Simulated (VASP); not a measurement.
# SrO (I4/mmm) in VASP: single point with PBEsol

Aim: the single point of SrO with PBEsol.

Program: VASP 6.6.1. These are calculated values, not measurements. Logs are shortened: lines on timing, memory, paths and dates and some standing lists are left out, and cuts for length are marked.

## 1. The crystal as given

It takes space group I4/mmm (No. 139, tetragonal). The conventional cell has a = 3.677 Å, b = 3.677 Å, c = 5.083 Å, α = 90.00°, β = 90.00°, γ = 90.00°. O (site symmetry 4/mmm) has 6 Sr at 2.54 to 2.60 Å as nearest neighbours. Around Sr (site symmetry 4/mmm) lie 6 O at 2.54 to 2.60 Å.

The cell was built by a generator and needn't be a form met in nature.

## 2. Single point, PBEsol

File INCAR:

```
SYSTEM = SrO
PREC = Accurate
ENCUT = 520
EDIFF = 1E-6
ISMEAR = 0
SIGMA = 0.01
LREAL = .FALSE.
LASPH = .TRUE.
NELM = 60
ALGO = Normal
ISIF = 2
LWAVE = .FALSE.
LCHARG = .FALSE.
GGA = PS
NBANDS = 24
```

File KPOINTS:

```
Automatic mesh
0
G
  8 8 6
  0 0 0
```

File POSCAR:

```
SrO
1.0
    3.6770000000      0.0000000000      0.0000000000
    0.0000000000      3.6770000000      0.0000000000
    0.0000000000      0.0000000000      5.0826849710
O Sr
2 2
Direct
    0.0000000000      0.0000000000      0.0000000000
    0.5000000000      0.5000000000      0.5000000000
    0.5000000000      0.5000000000      0.0000000000
    0.0000000000      0.0000000000      0.5000000000
```

Potentials or basis: VASP PAW PBE potentials, release 64 (O, Sr_sv).

Started as:

```bash
> cat potpaw_PBE.64/O/POTCAR potpaw_PBE.64/Sr_sv/POTCAR > POTCAR
> mpirun -np 1 vasp_std > vasp.out
```

OUTCAR:

```text
SYSTEM = SrO
   PREC = Accurate
   ENCUT = 520
   EDIFF = 1E-6
   ISMEAR = 0
   LREAL = .FALSE.
   LASPH = .TRUE.
   NELM = 60
   ISIF = 2
   GGA = PS

 ion  position               nearest neighbor table
   1  0.000  0.000  0.000-   4 2.54   4 2.54   3 2.60   3 2.60   3 2.60   3 2.60
   2  0.500  0.500  0.500-   3 2.54   3 2.54   4 2.60   4 2.60   4 2.60   4 2.60
   3  0.500  0.500  0.000-   2 2.54   2 2.54   1 2.60   1 2.60   1 2.60   1 2.60   4 3.64   4 3.64
                             4 3.64   4 3.64   4 3.64   4 3.64   4 3.64   4 3.64
   4  0.000  0.000  0.500-   1 2.54   1 2.54   2 2.60   2 2.60   2 2.60   2 2.60   3 3.64   3 3.64
                             3 3.64   3 3.64   3 3.64   3 3.64   3 3.64   3 3.64

  LATTYP: Found a simple tetragonal cell.
 ALAT       =     3.6770000000
 C/A-ratio  =     1.3822912622

  Lattice vectors:

 A1 = (   3.6770000000,   0.0000000000,   0.0000000000)
 A2 = (   0.0000000000,   3.6770000000,   0.0000000000)
 A3 = (   0.0000000000,   0.0000000000,   5.0826849710)

Analysis of symmetry for initial positions (statically):
=====================================================================
 Subroutine PRICEL returns following result:

  LATTYP: Found a body centered tetragonal cell.
 ALAT       =     3.6770000000
 C/A-ratio  =     1.3822912622

  Lattice vectors:

 A1 = (  -1.8385000000,  -1.8385000000,  -2.5413424855)
 A2 = (   1.8385000000,   1.8385000000,  -2.5413424855)
 A3 = (   1.8385000000,  -1.8385000000,   2.5413424855)

   2 primitive cells build up your supercell.

 Routine SETGRP: Setting up the symmetry group for a
 simple tetragonal supercell.

 Subroutine GETGRP returns: Found 16 space group operations
 (whereof 16 operations were pure point group operations)
 out of a pool of 16 trial point group operations.

The static configuration has the point symmetry D_4h.

Analysis of symmetry for dynamics (positions and initial velocities):
=====================================================================
 Subroutine PRICEL returns following result:

  LATTYP: Found a body centered tetragonal cell.
 ALAT       =     3.6770000000
 C/A-ratio  =     1.3822912622

  Lattice vectors:

 A1 = (  -1.8385000000,  -1.8385000000,  -2.5413424855)
 A2 = (   1.8385000000,   1.8385000000,  -2.5413424855)
 A3 = (   1.8385000000,  -1.8385000000,   2.5413424855)

   2 primitive cells build up your supercell.

 Routine SETGRP: Setting up the symmetry group for a
 simple tetragonal supercell.

 Subroutine GETGRP returns: Found 16 space group operations
 (whereof 16 operations were pure point group operations)
 out of a pool of 16 trial point group operations.

The dynamic configuration has the point symmetry D_4h.

 Subroutine INISYM returns: Found 16 space group operations
 (whereof 16 operations are pure point group operations),
 and found     2 'primitive' translations

----------------------------------------------------------------------------------------

                                     Primitive cell

  volume of cell :      34.3598

  direct lattice vectors                    reciprocal lattice vectors
    -1.838500000 -1.838500000 -2.541342485    -0.000000000 -0.271960838 -0.196746406
     1.838500000  1.838500000 -2.541342486     0.271960838 -0.000000000 -0.196746406
     1.838500000 -1.838500000  2.541342485     0.271960838 -0.271960838  0.000000000

  length of vectors
     3.635737357  3.635737357  3.635737357     0.335666271  0.335666271  0.384610705

  position of ions in fractional coordinates (direct lattice)
     0.000000000  0.000000000  0.000000000
     0.500000000  0.500000000  0.000000000

  ion indices of the primitive-cell ions
   primitive index   ion index
                 1           1
                 2           4

----------------------------------------------------------------------------------------

 KPOINTS: Automatic mesh

Automatic generation of k-mesh.
 Grid dimensions read from file:
 generate k-points for:    8    8    6

 Generating k-lattice:

  Cartesian coordinates                     Fractional coordinates (reciprocal lattice)
     0.033995105  0.000000000  0.000000000     0.125000000  0.000000000  0.000000000
     0.000000000  0.033995105  0.000000000     0.000000000  0.125000000  0.000000000
     0.000000000  0.000000000  0.032791068     0.000000000  0.000000000  0.166666667

  Length of vectors
     0.033995105  0.033995105  0.032791068

  Shift w.r.t. Gamma in fractional coordinates (k-lattice)
     0.000000000  0.000000000  0.000000000

 Subroutine IBZKPT returns following result:
 ===========================================

 Found     60 irreducible k-points:

 Following reciprocal coordinates:
            Coordinates               Weight
  0.000000  0.000000  0.000000      1.000000
  0.125000  0.000000  0.000000      4.000000
  0.250000  0.000000  0.000000      4.000000
  0.375000  0.000000  0.000000      4.000000
  0.500000  0.000000  0.000000      2.000000
  0.125000  0.125000  0.000000      4.000000
[... 16 lines left out ...]
  0.375000  0.125000  0.166667     16.000000
  0.500000  0.125000  0.166667      8.000000
 [... further k-points ...]
   k-points           NKPTS =     60   k-points in BZ     NKDIM =     60   number of bands    NBANDS=     24
   number of dos      NEDOS =    301   number of ions     NIONS =      4
   total plane-waves  NPLWV =  31360
   dimension x,y,z NGX =    28 NGY =   28 NGZ =   40
   dimension x,y,z NGXF=    56 NGYF=   56 NGZF=   80
   ions per type =               2   2
   NGX,Y,Z   is equivalent  to a cutoff of  12.66, 12.66, 13.08 a.u.
   NGXF,Y,Z  is equivalent  to a cutoff of  25.32, 25.32, 26.17 a.u.
 SYSTEM =  SrO
   PREC   = accura    normal or accurate (medium, high low for compatibility)
   ISTART =      0    job   : 0-new  1-cont  2-samecut
   ICHARG =      2    charge: 1-file 2-atom 10-const
   ISPIN  =      1    spin polarized calculation?
   LNONCOLLINEAR =      F non collinear calculations
   LSORBIT =      F    spin-orbit coupling
   LASPH  =      T    aspherical Exc in radial PAW
   ENCUT  =  520.0 eV  38.22 Ry    6.18 a.u.   6.84  6.84  9.45*2*pi/ulx,y,z
   NELM   =     60;   NELMIN=  2; NELMDL= -5     # of ELM steps
   EDIFF  = 0.1E-05   stopping-criterion for ELM
   LREAL  =      F    real-space projection
   EDIFFG = 0.1E-04   stopping-criterion for IOM
   NSW    =      0    number of steps for IOM
   IBRION =     -1    ionic relax: 0-MD 1-quasi-New 2-CG
   NFREE  =      0    steps in history (QN), initial steepest desc. (CG)
   ISIF   =      2    stress and relaxation
   ISYM   =      2    0-nonsym 1-usesym 2-fastsym
   POTIM  = 0.5000    time-step for ionic-motion
   TEBEG  =    0.0;   TEEND  =   0.0 temperature during run
   PSTRESS=    0.0 pullay stress
   NELECT =      32.0000    total number of electrons
   NUPDOWN=      -1.0000    fix difference up-down
   EMIN   =  10.00;   EMAX   =-10.00  energy-range for DOS
   EFERMI =   0.00;   METHOD = LEGACY
   ISMEAR =     0;   SIGMA  =   0.01  broadening in eV -4-tet -1-fermi 0-gaus
   EFERMI_NEDOS =   21; number of points for ismear=-14 and -15
   IALGO  =     38    algorithm
   IMIX   =      4    mixing-type and parameters
     AMIX     =   0.40;   BMIX     =  1.00
     AMIX_MAG =   1.60;   BMIX_MAG =  1.00
  volume/ion in A,a.u.               =      17.18       115.94
  Fermi-wavevector in a.u.,A,eV,Ry     =   1.268912  2.397895 21.907236  1.610136
  Thomas-Fermi vector in A             =   2.401981
   LORBIT       =      0    0 simple, 1 ext, 2 COOP (PROOUT), +10 PAW based schemes
   GGA     = PS    functional components
   LHFCALC =     F    Hartree Fock is set to
   AEXX    =    0.0000 exact exchange contribution
   IVDW    =     0    specifies the selected vdW correction
   LEPSILON=     F    determine dielectric tensor
   LRPA    =     F    only Hartree local field effects (RPA)
 non-spin polarized calculation
 Gauss-broadening in eV      SIGMA  =   0.01
  energy-cutoff  :      520.00
  volume of cell :       68.72
 maximum number of plane-waves:      1876
 NGX is ok and might be reduce to    28
   NGX = 13   NGY = 13   NGZ = 19

 number of electron      32.0000000 magnetization

 Free energy of the ion-electron system (eV)
  ---------------------------------------------------
  ext. energy  EPLUGINS =         0.00000000
  ---------------------------------------------------
  free energy    TOTEN  =       -25.26593153 eV

  energy without entropy =      -25.26593153  energy(sigma->0) =      -25.26593153

 E-fermi :   1.5361     XC(G=0): -10.2243

 val. band max:        1.4947708091   @ k =   0.0000   0.0000   0.0000
 cond. band min:       4.5468534788   @ k =   0.0000   0.0000   0.0000
 fundamental gap:      3.0520826697
 Fermi energy:         1.5360618279

 k-point     1 :       0.0000    0.0000    0.0000
  band No.  band energies     occupation
      1     -30.8342      2.00000
      2     -30.6517      2.00000
      3     -13.5474      2.00000
      4     -13.5175      2.00000
      5     -13.4482      2.00000
      6     -12.8915      2.00000
[... 16 lines left out ...]
     23       9.5952      0.00000
     24       9.9202      0.00000

 k-point     2 :       0.1250    0.0000    0.0000
  band No.  band energies     occupation
      1     -30.8213      2.00000
      2     -30.6524      2.00000
      3     -13.8291      2.00000
      4     -13.7903      2.00000
      5     -13.4067      2.00000
      6     -12.8645      2.00000
[... 16 lines left out ...]
     23       9.9390      0.00000
     24      10.0886      0.00000

 k-point     3 :       0.2500    0.0000    0.0000
  band No.  band energies     occupation
      1     -30.7869      2.00000
      2     -30.6571      2.00000
      3     -14.2542      2.00000
      4     -14.1981      2.00000
      5     -13.2901      2.00000
      6     -12.7923      2.00000
[... 16 lines left out ...]
     23      10.1070      0.00000
     24      10.5862      0.00000
[... 514 lines left out ...]
 k-point    23 :       0.3750    0.1250    0.1667
  band No.  band energies     occupation
      1     -30.7293      2.00000
      2     -30.6728      2.00000
      3     -14.6144      2.00000
      4     -14.5877      2.00000
      5     -12.9663      2.00000
      6     -12.7896      2.00000
[... 16 lines left out ...]
     23      10.5378      0.00000
     24      11.0950      0.00000

 k-point    24 :       0.5000    0.1250    0.1667
  band No.  band energies     occupation
      1     -30.6949      2.00000
      2     -30.6949      2.00000
      3     -14.6855      2.00000
      4     -14.6855      2.00000
      5     -12.8196      2.00000
      6     -12.8196      2.00000
[... 16 lines left out ...]
     23      10.4888      0.00000
     24      10.4888      0.00000

 [... further k-points ...]
[... 5 lines left out ...]
  --------------------------------------------------------------------------------------
  -------------------------------------------------------------------------------------
  Total       -0.9887853     -0.9887853      0.2956342      0.0000000      0.0000000      0.0000000
  in kB      -23.0532493    -23.0532493      6.8926264      0.0000000      0.0000000      0.0000000
  external PRESSURE =     -13.0712907 kB  Pullay stress =       0.0000000 kB

 VOLUME and BASIS-vectors are now :
 -----------------------------------------------------------------------------
  energy-cutoff  :      520.00
  volume of cell :       68.72
      direct lattice vectors                 reciprocal lattice vectors
     3.677000000  0.000000000  0.000000000     0.271960838  0.000000000  0.000000000
     0.000000000  3.677000000  0.000000000     0.000000000  0.271960838  0.000000000
     0.000000000  0.000000000  5.082684971     0.000000000  0.000000000  0.196746406

 POSITION                                       TOTAL-FORCE (eV/Angst)
 -----------------------------------------------------------------------------------
      0.00000      0.00000      0.00000         0.000000     -0.000000      0.000000
      1.83850      1.83850      2.54134        -0.000000      0.000000     -0.000000
      1.83850      1.83850      0.00000         0.000000     -0.000000      0.000000
      0.00000      0.00000      2.54134         0.000000     -0.000000      0.000000
 -----------------------------------------------------------------------------------
    total drift:                                0.000000      0.000000      0.000000

  FREE ENERGIE OF THE ION-ELECTRON SYSTEM (eV)
  ---------------------------------------------------
  free  energy   TOTEN  =       -25.2659315254 eV

  energy  without entropy=      -25.2659315254  energy(sigma->0) =      -25.26593153
```

Wall time 52 s (1 thread of AMD EPYC 9R45 (Zen 5), shared host); peak memory 0.2 GiB.

Results:

```yaml
Free_energy: -25.2659 eV
Pressure: -1.3 GPa
Band_gap_on_the_k_mesh: 3.05 eV
```

Stress tensor (GPa, compression positive):
```
-2.31  0.00  0.00
 0.00 -2.31  0.00
 0.00  0.00  0.69
```

Caveat: the PAW data sets were made with another functional, which shifts forces and pressure a little. A hybrid or GW would open this gap; PBEsol tends to underestimate it.
